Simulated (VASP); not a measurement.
An input for Quantum ESPRESSO's pw.x (written as the equivalent of a VASP run, and not itself run):

```
&CONTROL
  calculation = 'scf'
  pseudo_dir = './pseudo'
  outdir = './out'
  tprnfor = .true.
  tstress = .true.
/
&SYSTEM
  ibrav = 0
  nat = 1
  ntyp = 1
  ecutwfc = 68
  occupations = 'smearing'
  smearing = 'methfessel-paxton'
  degauss = 0.00735
  input_dft = 'pbe'
/
&ELECTRONS
  conv_thr = 7.3e-09
  electron_maxstep = 100
/
ATOMIC_SPECIES
  Ir 192.217 Ir.upf
CELL_PARAMETERS angstrom
     0.0000000    1.8973909    1.9361132
     1.8973909    0.0000000    1.9361132
     1.8973909    1.8973909    0.0000000
ATOMIC_POSITIONS crystal
  Ir   0.0000000  0.0000000  0.0000000
K_POINTS automatic
  16 16 16 0 0 0
```

Translate this input to VASP (INCAR, KPOINTS, POSCAR, choice of POTCAR).

Several could match; the one computed here: 
KPOINTS:
```
Automatic mesh
0
G
  16 16 16
0 0 0
```

**INCAR**
```
# general
SYSTEM =Ir
PREC   =Accurate
ENCUT  =480
LREAL  =F
LASPH  =T

# electronic loop
EDIFF  =1E-7
NELM   =100
ALGO   =Normal
LMAXMIX=6

# smearing
ISMEAR =1
SIGMA  =0.1

# functional
GGA    =PE

# ions
ISIF   =2

# output
LWAVE  =F
LCHARG =F
```

### POSCAR
```
Ir
1.9361130
  0.0000000000   0.9800000867   1.0000000885
  0.9800000867   0.0000000000   1.0000000885
  0.9800000867   0.9800000867   0.0000000000
Ir
1
Cartesian
  0.0000000000   0.0000000000   0.0000000000
```

POTCAR, in this order: Ir (PBE.64 set). Program: vasp_std.

Limits of the translation: the potentials are each code's own (VASP's PAW set, PseudoDojo norm-conserving files in pw.x), so ENCUT and ecutwfc are chosen apart and not converted; conv_thr bounds pw.x's estimated SCF error, while EDIFF bounds the energy change between steps.

The compound is Ir in the fcc structure. This cell was strained or had an atom moved on purpose.
